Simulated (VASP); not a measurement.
YP (distorted rocksalt): one PBE single-point calculation in two programs

```
Y P
1.0
    -0.03240    2.80350    2.83420
     2.86840    0.02530    2.77650
     2.94230    2.81970   -0.04860
Y P
1 1
Direct
  0.00180 0.98820 0.99770
  0.52670 0.48770 0.50500
```

The two codes use different PAW datasets and cutoffs. VASP's cell holds 16 valence electrons and the unnamed code's 16. The unnamed code's stress includes a Pulay correction; VASP's doesn't.

Cutoffs: 520 eV in VASP, 420 eV in the unnamed code. k meshes: 6×6×6 and 6×6×6.

```csv
,VASP,unnamed code
gap between bands v and c on the k mesh,-0.63 eV (bands overlap: a metal),-0.63 eV (bands overlap: a metal)
least direct gap on the k mesh,0.48 eV,0.48 eV
pressure,-0.6 GPa,-0.5 GPa
largest force,0.63 eV/Å,0.63 eV/Å
```

Forces (eV/Å), VASP:

```
atom      Fx      Fy      Fz
   Y   0.051   0.531   0.334
   P  -0.051  -0.531  -0.334
```

unnamed code:

| atom | Fx | Fy | Fz |
| --- | --- | --- | --- |
| Y | 0.052 | 0.532 | 0.335 |
| P | -0.052 | -0.532 | -0.335 |

Timing: the PBE single point behind this (2 atoms in its input) needed 67 s of wall time on one MPI rank of Intel Xeon Platinum 8488C. The command was `mpirun -np 1 vasp_std`. The host was shared with other jobs, which can slow a run.
